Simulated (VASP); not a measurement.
Level of theory: optB86b-vdW, VASP's PBE PAW potentials (set 64) (plane waves; VASP).

VASP ran on this input.

**KPOINTS**
```
Automatic mesh
0
Gamma
12 12 12
0 0 0
```

POSCAR:
```
Na
1
   -2.0454806055     2.0454806055     2.0454806055
    2.0454806055    -2.0454806055     2.0454806055
    2.0454806055     2.0454806055    -2.0454806055
Na
1
Direct
  0.0000000000   0.0000000000   0.0000000000
```

INCAR:
```
SYSTEM = Na
PREC = Accurate
ENCUT = 520
EDIFF = 1E-7
NELM = 100
ALGO = Normal
LREAL = .FALSE.
LASPH = .TRUE.
ISMEAR = 1
SIGMA = 0.1
GGA = MK
PARAM1 = 0.1234
PARAM2 = 1.0
LUSE_VDW = .TRUE.
AGGAC = 0.0
LWAVE = .FALSE.
LCHARG = .FALSE.
ISIF = 2
```

POTCAR, in this order: Na_pv (PBE.64 set). Program: vasp_std.

The resulting files:

File OSZICAR:
```
       N       E                     dE             d eps       ncg     rms          rms(c)
DAV:   1     0.222443355398E+02    0.22244E+02   -0.39926E+03  1015   0.852E+02
DAV:   2     0.128440293748E+01   -0.20960E+02   -0.20954E+02  1029   0.138E+02
DAV:   3     0.891959721237E+00   -0.39244E+00   -0.39242E+00  1309   0.273E+01
DAV:   4     0.888892438568E+00   -0.30673E-02   -0.30672E-02  1239   0.210E+00
DAV:   5     0.888840317825E+00   -0.52121E-04   -0.52121E-04  1351   0.238E-01    0.203E-01
DAV:   6     0.888110607615E+00   -0.72971E-03   -0.11331E-03  1085   0.483E-01    0.136E-01
DAV:   7     0.887065284609E+00   -0.10453E-02   -0.29646E-03  1036   0.596E-01    0.259E-02
DAV:   8     0.887027230501E+00   -0.38054E-04   -0.14836E-04  1176   0.240E-01    0.404E-03
DAV:   9     0.887022996951E+00   -0.42335E-05   -0.57461E-06  1099   0.249E-02    0.134E-03
DAV:  10     0.887022638806E+00   -0.35815E-06   -0.10207E-06  1078   0.700E-03    0.224E-04
DAV:  11     0.887022604882E+00   -0.33924E-07   -0.26247E-08   945   0.116E-03
   1 F= 0.88702260E+00 E0= 0.88727402E+00  d E =-.754252E-03
```

File OUTCAR:
```
------------------------ aborting loop because EDIFF is reached ----------------------------------------
  FORCE on cell =-STRESS in cart. coord.  units (eV):
  Direction    XX          YY          ZZ          XY          YZ          ZX
  --------------------------------------------------------------------------------------
  Total        0.1207335      0.1207335      0.1207335     -0.0000000      0.0000000     -0.0000000
  in kB        5.6505714      5.6505714      5.6505714     -0.0000000      0.0000000     -0.0000000
  external PRESSURE =       5.6505714 kB  Pullay stress =       0.0000000 kB
  volume of cell :       34.23
      direct lattice vectors                 reciprocal lattice vectors
    -2.045480605  2.045480605  2.045480605     0.000000000  0.244441330  0.244441330
     2.045480605 -2.045480605  2.045480605     0.244441330  0.000000000  0.244441330
     2.045480605  2.045480605 -2.045480605     0.244441330  0.244441330  0.000000000
 POSITION                                       TOTAL-FORCE (eV/Angst)
 -----------------------------------------------------------------------------------
      0.00000      0.00000      0.00000         0.000000      0.000000     -0.000000
 -----------------------------------------------------------------------------------
    total drift:                                0.000000      0.000000      0.000000
  FREE ENERGIE OF THE ION-ELECTRON SYSTEM (eV)
  ---------------------------------------------------
  free  energy   TOTEN  =         0.8870226049 eV

  energy  without entropy=        0.8877768573  energy(sigma->0) =        0.88727402
```
(Selected blocks of OUTCAR.)

The compound is Na in the bcc structure. This cell is one point of a volume scan, at 0.94 of the reference volume.
